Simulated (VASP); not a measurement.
# Mg15ZnO16 (a cell with a defect) in VASP: notebook

Mg15ZnO16 (a cell with a defect) is run at these levels: LDA, HSE06; tasks: single point.

All numbers are computed with VASP 6.6.1; they aren't measurements. Logs are shortened: lines on timing, memory, paths and dates and some standing lists are left out, and cuts for length are marked.

### 1 The cell of the first run

The cell holds a defect, 32 atoms: a = 7.304 Å, b = 7.304 Å, c = 7.304 Å, α = 109.47°, β = 109.47°, γ = 109.47°.

### 2 Single point, LDA

The input, INCAR:

```
ALGO = Normal
EDIFF = 1E-6
ENCUT = 520
GGA = CA
ISIF = 2
ISMEAR = 0
LASPH = T
LCHARG = F
LREAL = Auto
LUSENCCL = F
LWAVE = F
NBANDS = 91
NELM = 60
PREC = Accurate
SIGMA = 0.01
```

The input, KPOINTS:

```
k-points
0
Gamma
  2 2 2
```

The input, POSCAR:

```
Mg15ZnO16
1.0
   -4.2170000000      4.2170000000      4.2170000000
    4.2170000000     -4.2170000000      4.2170000000
    4.2170000000      4.2170000000     -4.2170000000
Zn Mg O
1 15 16
Direct
    0.0000000000      0.0000000000      0.0000000000
    0.2498291267      0.2498291267      0.4996582534
    0.5000000000      0.5000000000      0.0000000000
    0.7501708733      0.7501708733      0.5003417466
    0.2498291267      0.4996582534      0.2498291267
    0.5003417466      0.7501708733      0.7501708733
    0.7501708733      0.0000000000      0.2498291267
    0.0000000000      0.2498291267      0.7501708733
    0.5000000000      0.0000000000      0.5000000000
    0.7501708733      0.2498291267      0.0000000000
    0.0000000000      0.5000000000      0.5000000000
    0.2498291267      0.7501708733      0.0000000000
    0.7501708733      0.5003417466      0.7501708733
    0.0000000000      0.7501708733      0.2498291267
    0.2498291267      0.0000000000      0.7501708733
    0.4996582534      0.2498291267      0.2498291267
    0.5000000000      0.5000000000      0.5000000000
    0.7477005150      0.7477005150      0.0000000000
    0.0000000000      0.0000000000      0.5000000000
    0.2522994850      0.2522994850      0.0000000000
    0.7477005150      0.0000000000      0.7477005150
    0.0000000000      0.2522994850      0.2522994850
    0.2500000000      0.5000000000      0.7500000000
    0.5000000000      0.7500000000      0.2500000000
    0.0000000000      0.5000000000      0.0000000000
    0.2500000000      0.7500000000      0.5000000000
    0.5000000000      0.0000000000      0.0000000000
    0.7500000000      0.2500000000      0.5000000000
    0.2522994850      0.0000000000      0.2522994850
    0.5000000000      0.2500000000      0.7500000000
    0.7500000000      0.5000000000      0.2500000000
    0.0000000000      0.7477005150      0.7477005150
```

Potentials or basis: VASP PAW LDA potentials, release 64 (Zn, Mg, O).

The run is started by

```sh
cat potpaw_LDA.64/Zn/POTCAR potpaw_LDA.64/Mg/POTCAR potpaw_LDA.64/O/POTCAR > POTCAR
mpirun -np 1 vasp_std > vasp.out
```

OUTCAR:

```text
EDIFF = 1E-6
   ENCUT = 520
   GGA = CA
   ISIF = 2
   ISMEAR = 0
   LASPH = T
   LREAL = Auto
   NELM = 60
   PREC = Accurate

 ion  position               nearest neighbor table
   1  0.000  0.000  0.000-  18 2.13  20 2.13  21 2.13  22 2.13  29 2.13  32 2.13  10 2.98  12 2.98
                            13 2.98  14 2.98  15 2.98  16 2.98   2 2.98   4 2.98   5 2.98   6 2.98
   2  0.250  0.250  0.500-  22 2.11  29 2.11  17 2.11  19 2.11  23 2.11  30 2.11   5 2.98   7 2.98
                            14 2.98  16 2.98   1 2.98   9 2.98  11 2.98   3 2.98  15 2.98  13 2.98
   3  0.500  0.500  0.000-  18 2.09  20 2.09  23 2.11  24 2.11  30 2.11  31 2.11   5 2.98   6 2.98
                             7 2.98  13 2.98  14 2.98  16 2.98  15 2.98   8 2.98  12 2.98   2 2.98
   4  0.750  0.750  0.500-  21 2.11  32 2.11  17 2.11  19 2.11  31 2.11  24 2.11   6 2.98   8 2.98
                            13 2.98  15 2.98   1 2.98   9 2.98  11 2.98   3 2.98   7 2.98  14 2.98
   5  0.250  0.500  0.250-  20 2.11  22 2.11  17 2.11  25 2.11  24 2.11  26 2.11   2 2.98   8 2.98
                            10 2.98  16 2.98   1 2.98  11 2.98   3 2.98   9 2.98  14 2.98   4 2.98
   6  0.500  0.750  0.750-  18 2.11  21 2.11  17 2.11  27 2.11  26 2.11  23 2.11   4 2.98   7 2.98
                            10 2.98  13 2.98   1 2.98   3 2.98   9 2.98  11 2.98  15 2.98   5 2.98
   7  0.750  0.000  0.250-  22 2.11  18 2.11  19 2.11  27 2.11  24 2.11  28 2.11   2 2.98   6 2.98
                            10 2.98  14 2.98   1 2.98  11 2.98   3 2.98   9 2.98   8 2.98  16 2.98
   8  0.000  0.250  0.750-  21 2.11  20 2.11  19 2.11  25 2.11  23 2.11  28 2.11   4 2.98   5 2.98
                            10 2.98  15 2.98   1 2.98   3 2.98   9 2.98  11 2.98  13 2.98   2 2.98
   9  0.500  0.000  0.500-  21 2.09  29 2.09  26 2.11  28 2.11  24 2.11  30 2.11   2 2.98   4 2.98
[... 17 lines left out ...]
  19  0.000  0.000  0.500-   2 2.11   4 2.11   7 2.11   8 2.11  14 2.11  15 2.11
  20  0.252  0.252  0.000-   3 2.09   5 2.11   8 2.11  15 2.11  16 2.11   1 2.13
  21  0.748  0.000  0.748-   9 2.09   8 2.11   4 2.11  10 2.11   6 2.11   1 2.13
  22  0.000  0.252  0.252-  11 2.09   7 2.11  10 2.11   2 2.11   5 2.11   1 2.13
[... 8 lines left out ...]
  31  0.750  0.500  0.250-   3 2.11  11 2.11  10 2.11   4 2.11  14 2.11  16 2.11
  32  0.000  0.748  0.748-  11 2.09  15 2.11  12 2.11   4 2.11  13 2.11   1 2.13

  LATTYP: Found a body centered cubic cell.
 ALAT       =     8.4340000000

  Lattice vectors:

 A1 = (  -4.2170000000,   4.2170000000,   4.2170000000)
 A2 = (   4.2170000000,  -4.2170000000,   4.2170000000)
 A3 = (   4.2170000000,   4.2170000000,  -4.2170000000)

Analysis of symmetry for initial positions (statically):
=====================================================================
 Subroutine PRICEL returns:
 Original cell was already a primitive cell.

 Routine SETGRP: Setting up the symmetry group for a
 body centered cubic supercell.

 Subroutine GETGRP returns: Found 48 space group operations
 (whereof 48 operations were pure point group operations)
 out of a pool of 48 trial point group operations.

The static configuration has the point symmetry O_h .
[... 167 lines left out ...]
   EFERMI_NEDOS =   21; number of points for ismear=-14 and -15
   IALGO  =     38    algorithm
   IMIX   =      4    mixing-type and parameters
     AMIX     =   0.40;   BMIX     =  1.00
     AMIX_MAG =   1.60;   BMIX_MAG =  1.00
  volume/ion in A,a.u.               =       9.37        63.26
  Fermi-wavevector in a.u.,A,eV,Ry     =   1.263798  2.388232 21.731020  1.597185
  Thomas-Fermi vector in A             =   2.397136
   LORBIT       =      0    0 simple, 1 ext, 2 COOP (PROOUT), +10 PAW based schemes
   GGA     = CA    functional components
   LHFCALC =     F    Hartree Fock is set to
   AEXX    =    0.0000 exact exchange contribution
   IVDW    =     0    specifies the selected vdW correction
   LEPSILON=     F    determine dielectric tensor
   LRPA    =     F    only Hartree local field effects (RPA)
 non-spin polarized calculation
 Gauss-broadening in eV      SIGMA  =   0.01
  energy-cutoff  :      520.00
  volume of cell :      299.97
 maximum number of plane-waves:      8128
   NGX = 27   NGY = 27   NGZ = 27

 number of electron     138.0000068 magnetization

 Free energy of the ion-electron system (eV)
  ---------------------------------------------------
  ext. energy  EPLUGINS =         0.00000000
  ---------------------------------------------------
  free energy    TOTEN  =      -211.91641926 eV

  energy without entropy =     -211.91641926  energy(sigma->0) =     -211.91641926

 E-fermi :   2.9873     XC(G=0): -11.6670

 val. band max:        2.9109901235   @ k =   0.5000   0.0000   0.0000
 cond. band min:       7.1338583787   @ k =   0.0000   0.0000   0.0000
 fundamental gap:      4.2228682552
 Fermi energy:         2.9873247509

 k-point     1 :       0.0000    0.0000    0.0000
  band No.  band energies     occupation
      1     -14.2406      2.00000
      2     -13.0365      2.00000
      3     -13.0365      2.00000
      4     -13.0365      2.00000
      5     -13.0053      2.00000
      6     -13.0053      2.00000
[... 241 lines left out ...]
     80      12.9799      0.00000
     81      13.7195      0.00000
 [bands above 81 left out]

------------------------ aborting loop because EDIFF is reached ----------------------------------------

  FORCE on cell =-STRESS in cart. coord.  units (eV):
  Direction    XX          YY          ZZ          XY          YZ          ZX
  --------------------------------------------------------------------------------------
  -------------------------------------------------------------------------------------
  Total      -14.6673501    -14.6673501    -14.6673501     -0.0000000     -0.0000000     -0.0000000
  in kB      -78.3414212    -78.3414212    -78.3414212     -0.0000000     -0.0000000     -0.0000000
  external PRESSURE =     -78.3414212 kB  Pullay stress =       0.0000000 kB

 VOLUME and BASIS-vectors are now :
 -----------------------------------------------------------------------------
  energy-cutoff  :      520.00
  volume of cell :      299.97
      direct lattice vectors                 reciprocal lattice vectors
    -4.217000000  4.217000000  4.217000000     0.000000000  0.118567702  0.118567702
     4.217000000 -4.217000000  4.217000000     0.118567702  0.000000000  0.118567702
     4.217000000  4.217000000 -4.217000000     0.118567702  0.118567702  0.000000000

 POSITION                                       TOTAL-FORCE (eV/Angst)
 -----------------------------------------------------------------------------------
      0.00000      0.00000      0.00000        -0.000000     -0.000000     -0.000000
      2.10706      2.10706      0.00000         0.004865      0.004865      0.000000
      0.00000      0.00000      4.21700        -0.000000     -0.000000     -0.000000
      2.10994      2.10994      4.21700        -0.004865     -0.004865     -0.000000
      2.10706      0.00000      2.10706         0.004865     -0.000000      0.004865
      4.21700      2.10994      2.10994        -0.000000     -0.004865     -0.004865
[... 24 lines left out ...]
     -0.00000      2.10850      4.21700         0.000000     -0.000000     -0.000000
      6.30611      0.00000      0.00000        -0.058570     -0.000000     -0.000000
 -----------------------------------------------------------------------------------
    total drift:                                0.000000      0.000000     -0.000000

  FREE ENERGIE OF THE ION-ELECTRON SYSTEM (eV)
  ---------------------------------------------------
  free  energy   TOTEN  =      -211.9164192644 eV

  energy  without entropy=     -211.9164192644  energy(sigma->0) =     -211.91641926
```

Run time: 69 s. Hardware: 1 × NVIDIA H100 80GB with 1 thread of AMD EPYC 7R13 (Zen 3), shared host; peak memory 1.4 GiB.

Results:

- Free energy: -211.9164 eV
- Pressure: -7.8 GPa
- Largest force: 0.059 eV/Å
- Band gap on the k mesh: 4.22 eV

Forces in eV/Å, atoms in the order of the input:
```
Zn   0.000  0.000  0.000
Mg   0.005  0.005  0.000
Mg   0.000  0.000  0.000
Mg  -0.005 -0.005  0.000
Mg   0.005  0.000  0.005
Mg   0.000 -0.005 -0.005
Mg   0.005  0.000 -0.005
Mg   0.000 -0.005  0.005
Mg   0.000  0.000  0.000
Mg   0.005 -0.005  0.000
Mg   0.000  0.000  0.000
Mg  -0.005  0.005  0.000
Mg  -0.005  0.000 -0.005
Mg   0.000  0.005 -0.005
Mg  -0.005  0.000  0.005
Mg   0.000  0.005  0.005
O    0.000  0.000  0.000
O    0.000  0.000 -0.059
O    0.000  0.000  0.000
O    0.000  0.000  0.059
O    0.000 -0.059  0.000
O    0.059  0.000  0.000
O    0.000  0.000  0.000
O    0.000  0.000  0.000
O    0.000  0.000  0.000
O    0.000  0.000  0.000
O    0.000  0.000  0.000
O    0.000  0.000  0.000
O    0.000  0.059  0.000
O    0.000  0.000  0.000
O    0.000  0.000  0.000
O   -0.059  0.000  0.000
```

Caveat: the k points lie up to 0.53 Å⁻¹ apart.

### 3 Single point, HSE06

POSCAR is that of step 2.

The input, INCAR.step1:

```
ALGO = Normal
EDIFF = 1E-5
ENCUT = 520
GGA = PE
ISIF = 2
ISMEAR = 0
LASPH = True
LREAL = Auto
LUSENCCL = False
LWAVE = True
NBANDS = 91
NELM = 60
PREC = Accurate
SIGMA = 0.01
```

The input, INCAR.step2:

```
ALGO = Normal
EDIFF = 1E-6
ENCUT = 520
GGA = PE
HFSCREEN = 0.2079
ISIF = 2
ISMEAR = 0
ISTART = 1
LASPH = True
LCHARG = True
LELF = True
LHFCALC = True
LREAL = Auto
LUSENCCL = False
LVHAR = True
LWAVE = False
NBANDS = 91
NELM = 60
PREC = Accurate
PRECFOCK = Fast
SIGMA = 0.01
```

KPOINTS is that of step 2.

Potentials or basis: VASP PAW PBE potentials, release 64 (Zn, Mg, O).

The run is started by

```sh
cat potpaw_PBE.64/Zn/POTCAR potpaw_PBE.64/Mg/POTCAR potpaw_PBE.64/O/POTCAR > POTCAR
cp INCAR.step1 INCAR
mpirun -np 1 vasp_std > vasp.out
cp INCAR.step2 INCAR
mpirun -np 1 vasp_std > vasp.out
```

OUTCAR:

```text
EDIFF = 1E-6
   ENCUT = 520
   GGA = PE
   HFSCREEN = 0.2079
   ISIF = 2
   ISMEAR = 0
   ISTART = 1
   LASPH = True
   LHFCALC = True
   LREAL = Auto
   NELM = 60
   PREC = Accurate
   PRECFOCK = Fast

 ion  position               nearest neighbor table
   1  0.000  0.000  0.000-  18 2.13  20 2.13  21 2.13  22 2.13  29 2.13  32 2.13  10 2.98  12 2.98
                            13 2.98  14 2.98  15 2.98  16 2.98   2 2.98   4 2.98   5 2.98   6 2.98
   2  0.250  0.250  0.500-  22 2.11  29 2.11  17 2.11  19 2.11  23 2.11  30 2.11   5 2.98   7 2.98
                            14 2.98  16 2.98   1 2.98   9 2.98  11 2.98   3 2.98  15 2.98  13 2.98
[... 541 lines left out ...]
  in kB      -14.7050247    -14.7050247    -14.7050247      0.0000000      0.0000000     -0.0000000
  external PRESSURE =     -14.7050247 kB  Pullay stress =       0.0000000 kB

 VOLUME and BASIS-vectors are now :
 -----------------------------------------------------------------------------
  energy-cutoff  :      520.00
  volume of cell :      299.97
      direct lattice vectors                 reciprocal lattice vectors
    -4.217000000  4.217000000  4.217000000     0.000000000  0.118567702  0.118567702
     4.217000000 -4.217000000  4.217000000     0.118567702  0.000000000  0.118567702
     4.217000000  4.217000000 -4.217000000     0.118567702  0.118567702  0.000000000

 POSITION                                       TOTAL-FORCE (eV/Angst)
 -----------------------------------------------------------------------------------
      0.00000      0.00000      0.00000        -0.000000      0.000000      0.000000
      2.10706      2.10706      0.00000         0.026530      0.026530      0.000000
      0.00000      0.00000      4.21700        -0.000000      0.000000      0.000000
      2.10994      2.10994      4.21700        -0.026530     -0.026530      0.000000
      2.10706      0.00000      2.10706         0.026530      0.000000      0.026530
      4.21700      2.10994      2.10994         0.000000     -0.026530     -0.026530
[... 24 lines left out ...]
     -0.00000      2.10850      4.21700        -0.000000      0.000000      0.000000
      6.30611      0.00000      0.00000        -0.090034      0.000000      0.000000
 -----------------------------------------------------------------------------------
    total drift:                               -0.000105      0.000083      0.000130

  FREE ENERGIE OF THE ION-ELECTRON SYSTEM (eV)
  ---------------------------------------------------
  free  energy   TOTEN  =      -224.2702802030 eV

  energy  without entropy=     -224.2702802030  energy(sigma->0) =     -224.27028020
```

OSZICAR.step1:

```text
N       E                     dE             d eps       ncg     rms          rms(c)
DAV:   1     0.109685975645E+04    0.10969E+04   -0.66520E+04   546   0.148E+03
DAV:   2    -0.845297795429E+02   -0.11814E+04   -0.11236E+04   626   0.352E+02
DAV:   3    -0.209221781831E+03   -0.12469E+03   -0.12344E+03   635   0.128E+02
DAV:   4    -0.212501261619E+03   -0.32795E+01   -0.32658E+01   641   0.225E+01
DAV:   5    -0.212551444600E+03   -0.50183E-01   -0.50095E-01   692   0.297E+00    0.295E+01
DAV:   6    -0.187037834968E+03    0.25514E+02   -0.11006E+02   756   0.457E+01    0.107E+01
DAV:   7    -0.187349372602E+03   -0.31154E+00   -0.66043E+00   628   0.764E+00    0.729E+00
DAV:   8    -0.187322657392E+03    0.26715E-01   -0.14429E+00   716   0.783E+00    0.217E+00
DAV:   9    -0.187234224767E+03    0.88433E-01   -0.30632E-01   764   0.484E+00    0.902E-01
DAV:  10    -0.187228921792E+03    0.53030E-02   -0.11727E-01   700   0.143E+00    0.248E-01
DAV:  11    -0.187230483810E+03   -0.15620E-02   -0.98813E-03   812   0.489E-01    0.219E-01
DAV:  12    -0.187230325225E+03    0.15858E-03   -0.37724E-03   812   0.319E-01    0.102E-01
DAV:  13    -0.187230281424E+03    0.43800E-04   -0.19740E-03   756   0.293E-01    0.503E-02
DAV:  14    -0.187230254898E+03    0.26527E-04   -0.30324E-04   724   0.970E-02    0.897E-03
DAV:  15    -0.187230259218E+03   -0.43200E-05   -0.25316E-05   444   0.336E-02
   1 F= -.18723026E+03 E0= -.18723026E+03  d E =-.338216E-17
```

Run time: 21 min. Hardware: 1 × NVIDIA H100 80GB with 1 thread of AMD EPYC 7R13 (Zen 3), shared host; peak memory 1.4 GiB.

What came out:

```
Free energy            : -224.2703 eV
Pressure               : -1.5 GPa
Largest force          : 0.090 eV/Å
Band gap on the k mesh : 6.06 eV
```

Forces on the atoms (eV/Å):
```
Zn   0.000  0.000  0.000
Mg   0.027  0.027  0.000
Mg   0.000  0.000  0.000
Mg  -0.027 -0.027  0.000
Mg   0.027  0.000  0.027
Mg   0.000 -0.027 -0.027
Mg   0.027  0.000 -0.027
Mg   0.000 -0.027  0.027
Mg   0.000  0.000  0.000
Mg   0.027 -0.027  0.000
Mg   0.000  0.000  0.000
Mg  -0.027  0.027  0.000
Mg  -0.027  0.000 -0.027
Mg   0.000  0.027 -0.027
Mg  -0.027  0.000  0.027
Mg   0.000  0.027  0.027
O    0.000  0.000  0.000
O    0.000  0.000 -0.090
O    0.000  0.000  0.000
O    0.000  0.000  0.090
O    0.000 -0.090  0.000
O    0.090  0.000  0.000
O    0.000  0.000  0.000
O    0.000  0.000  0.000
O    0.000  0.000  0.000
O    0.000  0.000  0.000
O    0.000  0.000  0.000
O    0.000  0.000  0.000
O    0.000  0.090  0.000
O    0.000  0.000  0.000
O    0.000  0.000  0.000
O   -0.090  0.000  0.000
```

Caveat: the k points lie up to 0.53 Å⁻¹ apart; the PAW data sets were made with another functional, which shifts forces and pressure a little.
